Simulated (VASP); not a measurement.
Calculation: PBE GGA, VASP's PBE PAW potentials (set 64) (plane waves; VASP).

VASP ran on this input.

KPOINTS:
```
Automatic mesh
0
Gamma
12 12 6
0 0 0
```

### INCAR
```
# general
SYSTEM   =  Tm
PREC     =  Accurate
ENCUT    =  480   # plane-wave cut-off (eV)
LREAL    =  .FALSE.
LASPH    =  .TRUE.   # aspherical one-centre terms

# electronic loop
EDIFF    =  1E-7   # SCF stop (eV)
NELM     =  100   # most electronic steps
ALGO     =  Normal   # blocked Davidson
LMAXMIX  =  6

# smearing
ISMEAR   =  1
SIGMA    =  0.1   # width (eV)

# functional
GGA      =  PE   # PBE

# ions
IBRION   =  2   # conjugate gradients
NSW      =  30
ISIF     =  2   # forces and stress, cell fixed
EDIFFG   =  -0.01

# output
LWAVE    =  .FALSE.
LCHARG   =  .FALSE.
```

File POSCAR:
```
Tm
1
    1.7794568770    -3.0358781457     0.0000000000
    1.7794568770     3.0358781457     0.0000000000
    0.0000000000     0.0000000000     5.5223051023
Tm
2
Direct
  0.3333330000   0.6666670000   0.2500000000
  0.6666670000   0.3333330000   0.7500000000
```

POTCAR, in this order: Tm_3 (PBE.64 set). Program: vasp_std.

Output of the run:

**OUTCAR**
```
 ion  position               nearest neighbor table
   1  0.333  0.667  0.250-   2 3.42   2 3.42   2 3.44   2 3.44   2 3.44   2 3.44
   2  0.667  0.333  0.750-   1 3.42   1 3.42   1 3.44   1 3.44   1 3.44   1 3.44
  LATTYP: Found a base centered orthorhombic cell.
 ALAT       =     3.5589137540
 B/A-ratio  =     1.7060700852
 C/A-ratio  =     1.5516827560
 Subroutine PRICEL returns:
 Original cell was already a primitive cell.
 Subroutine GETGRP returns: Found  8 space group operations
The static configuration has the point symmetry C_2h.
 The point group associated with its full space group is D_2h.
The dynamic configuration has the point symmetry C_2h.
 Subroutine INISYM returns: Found  8 space group operations
 Subroutine IBZKPT returns following result:
 Found    172 irreducible k-points:

 Following reciprocal coordinates:
            Coordinates               Weight
  0.000000  0.000000  0.000000      1.000000
  0.083333 -0.000000  0.000000      4.000000
  0.166667 -0.000000  0.000000      4.000000
  0.250000  0.000000  0.000000      4.000000
  0.333333  0.000000  0.000000      4.000000
  0.416667 -0.000000  0.000000      4.000000
...
```

File OSZICAR:
```
       N       E                     dE             d eps       ncg     rms          rms(c)
DAV:   1     0.598618823662E+02    0.59862E+02   -0.81315E+03  4488   0.123E+03
DAV:   2    -0.477017359829E+01   -0.64632E+02   -0.63602E+02  4682   0.378E+02
DAV:   3    -0.883365503457E+01   -0.40635E+01   -0.38126E+01  7467   0.595E+01
DAV:   4    -0.893854709126E+01   -0.10489E+00   -0.10257E+00  7127   0.766E+00
DAV:   5    -0.893977805587E+01   -0.12310E-02   -0.12285E-02  6299   0.761E-01    0.240E+01
DAV:   6    -0.893669662190E+01    0.30814E-02   -0.31954E-02  6927   0.216E+00    0.143E+01
DAV:   7    -0.895066128544E+01   -0.13965E-01   -0.56495E-02  6707   0.280E+00    0.386E-01
DAV:   8    -0.895042057927E+01    0.24071E-03   -0.31836E-03  5772   0.513E-01    0.960E-02
DAV:   9    -0.895043416846E+01   -0.13589E-04   -0.24812E-04  7251   0.167E-01    0.303E-02
DAV:  10    -0.895042742007E+01    0.67484E-05   -0.26440E-05  6312   0.477E-02    0.382E-02
DAV:  11    -0.895042809140E+01   -0.67133E-06   -0.27303E-06  5629   0.164E-02    0.254E-03
DAV:  12    -0.895042835197E+01   -0.26057E-06   -0.22863E-07  3587   0.555E-03    0.898E-04
DAV:  13    -0.895042832955E+01    0.22421E-07   -0.45718E-08  2771   0.401E-03
   1 F= -.89504283E+01 E0= -.89511464E+01  d E =-.895043E+01
       N       E                     dE             d eps       ncg     rms          rms(c)
DAV:   1    -0.895043443224E+01   -0.60803E-05   -0.21437E-03  6136   0.610E-01    0.649E-03
DAV:   2    -0.895045364368E+01   -0.19211E-04   -0.19373E-04  4825   0.130E-01    0.417E-03
DAV:   3    -0.895045410183E+01   -0.45815E-06   -0.52788E-06  7256   0.263E-02    0.344E-03
DAV:   4    -0.895045404256E+01    0.59275E-07   -0.19976E-07  3473   0.996E-03
   2 F= -.89504540E+01 E0= -.89511716E+01  d E =-.257130E-04
       N       E                     dE             d eps       ncg     rms          rms(c)
DAV:   1    -0.895033096402E+01    0.12314E-03   -0.19265E-02  6046   0.183E+00    0.195E-02
DAV:   2    -0.895050351293E+01   -0.17255E-03   -0.17412E-03  4770   0.390E-01    0.126E-02
DAV:   3    -0.895050774815E+01   -0.42352E-05   -0.47854E-05  7258   0.789E-02    0.104E-02
DAV:   4    -0.895050736416E+01    0.38399E-06   -0.22012E-06  6400   0.299E-02    0.440E-03
DAV:   5    -0.895050744785E+01   -0.83691E-07   -0.40610E-07  4303   0.104E-02
   3 F= -.89505074E+01 E0= -.89512230E+01  d E =-.791183E-04
```

### OUTCAR
```
------------------------ aborting loop because EDIFF is reached ----------------------------------------
  FORCE on cell =-STRESS in cart. coord.  units (eV):
  Direction    XX          YY          ZZ          XY          YZ          ZX
  --------------------------------------------------------------------------------------
  Total        0.1924229      0.5861997      0.1255403      0.0000000      0.0000000      0.0000000
  in kB        5.1670786     15.7410609      3.3710989      0.0000000      0.0000000      0.0000000
  external PRESSURE =       8.0930795 kB  Pullay stress =       0.0000000 kB
  volume of cell :       59.67
      direct lattice vectors                 reciprocal lattice vectors
     1.779456877 -3.035878146  0.000000000     0.280984612 -0.164696992  0.000000000
     1.779456877  3.035878146  0.000000000     0.280984612  0.164696992  0.000000000
     0.000000000  0.000000000  5.522305102     0.000000000  0.000000000  0.181083801
 POSITION                                       TOTAL-FORCE (eV/Angst)
 -----------------------------------------------------------------------------------
      1.77946      1.01524      1.38058         0.000000      0.007207     -0.000000
      1.77946     -1.01524      4.14173         0.000000     -0.007207      0.000000
 -----------------------------------------------------------------------------------
    total drift:                               -0.000000     -0.000000      0.000000
  FREE ENERGIE OF THE ION-ELECTRON SYSTEM (eV)
  ---------------------------------------------------
  free  energy   TOTEN  =        -8.9505074479 eV

  energy  without entropy=       -8.9526541106  energy(sigma->0) =       -8.95122300

 reached required accuracy - stopping structural energy minimisation
```
(Selected blocks of OUTCAR.)

### CONTCAR
```
Tm
   1.00000000000000
     1.7794568770000001   -3.0358781456999999    0.0000000000000000
     1.7794568770000001    3.0358781456999999    0.0000000000000000
     0.0000000000000000    0.0000000000000000    5.5223051022999998
  Tm
     2
Direct
     0.3327931418473324    0.6672068581526674    0.2500000000000000
     0.6672068581526674    0.3327931418473324    0.7500000000000000
```

The 4f electrons are frozen in the core of the lanthanide potential, so 4f levels, which can set the real gap, and their magnetism are missing.

The compound is Tm in the hcp structure. This cell was strained or had an atom moved on purpose. Symmetry was kept, so distortions that lower it aren't found.
